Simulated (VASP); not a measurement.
A convergence study with VASP on Ni2H (space group P3m1): one setting is varied, all else stays as given below, so the limit is that of these other settings.

```yaml
crystal:
  lattice:
    - [2.47104, 0.00000, 0.00000]
    - [-1.23552, 2.13998, 0.00000]
    - [0.00000, 0.00000, 4.10966]
  atoms:
    - { symbol: Ni, position: [0.00000, 0.00000, 0.28870] }
    - { symbol: Ni, position: [0.33333, 0.66667, 0.77057] }
    - { symbol: H, position: [0.66667, 0.33333, 0.02474] }
```

Calculation: PBEsol GGA, VASP's PBE PAW potentials (set 64) (plane waves; VASP 6.6.1). The tightest run used: 550 eV cut-off, 24×24×12 Γ-centred mesh, first-order Methfessel-Paxton smearing of 0.10 eV, potentials Ni H.

Q: The settings run are 1×1×1 mesh; 2×2×1 mesh; 3×3×2 mesh; 4×4×2 mesh; 5×5×2 mesh; 6×6×3 mesh; 7×7×4 mesh; 8×8×4 mesh; 9×9×4 mesh; 10×10×5 mesh; 11×11×6 mesh; 13×13×6 mesh; 14×14×7 mesh; 15×15×8 mesh; 16×16×8 mesh; 17×17×8 mesh; 18×18×9 mesh; 19×19×10 mesh; 20×20×10 mesh; 21×21×10 mesh; 22×22×11 mesh; 23×23×12 mesh; 24×24×12 mesh. From which on does the stress (every component) stay within 0.1 GPa of the tightest run?

A: From 16×16×8 mesh on: it is off by 0.06 there and by no more than 0.1 in any finer run, while 15×15×8 mesh is off by 0.15.
```tsv
setting	E (eV/atom)	pressure (GPa)	largest force (eV/Å)	moment (μB)	irreducible k-points	difference judged (GPa)
1×1×1 mesh	-8.0522	-15.29	1.882	3.000	1	127.93
2×2×1 mesh	-4.8720	22.78	0.260	0.055	2	22.59
3×3×2 mesh	-5.2071	14.99	0.190	1.444	6	8.10
4×4×2 mesh	-5.2282	12.04	0.089	-0.145	8	8.11
5×5×2 mesh	-5.1717	14.27	0.091	0.865	10	3.77
6×6×3 mesh	-5.2566	10.90	0.050	0.448	17	0.88
7×7×4 mesh	-5.2340	11.49	0.140	-0.059	28	0.28
8×8×4 mesh	-5.2353	11.64	0.087	0.387	35	0.25
9×9×4 mesh	-5.2374	11.44	0.148	0.200	43	0.31
10×10×5 mesh	-5.2366	11.65	0.067	0.454	58	0.29
11×11×6 mesh	-5.2387	11.42	0.101	0.248	84	0.04
13×13×6 mesh	-5.2375	11.52	0.094	0.338	112	0.19
14×14×7 mesh	-5.2383	11.35	0.089	0.141	144	0.15
15×15×8 mesh	-5.2374	11.50	0.094	0.322	192	0.15
16×16×8 mesh	-5.2380	11.43	0.094	0.258	213	0.06
17×17×8 mesh	-5.2378	11.40	0.101	0.207	237	0.07
18×18×9 mesh	-5.2376	11.46	0.088	0.284	293	0.05
19×19×10 mesh	-5.2378	11.40	0.096	0.210	360	0.05
20×20×10 mesh	-5.2376	11.46	0.094	0.276	396	0.04
21×21×10 mesh	-5.2378	11.43	0.094	0.245	436	0.02
22×22×11 mesh	-5.2376	11.44	0.092	0.251	512	0.02
23×23×12 mesh	-5.2376	11.44	0.093	0.259	612	0.02
24×24×12 mesh	-5.2376	11.44	0.093	0.248	667	0.00
```

The structure comes from a computed database's Ni2H entry (P3m1); how it stands against other phases isn't given here. The cell was not relaxed at this level.
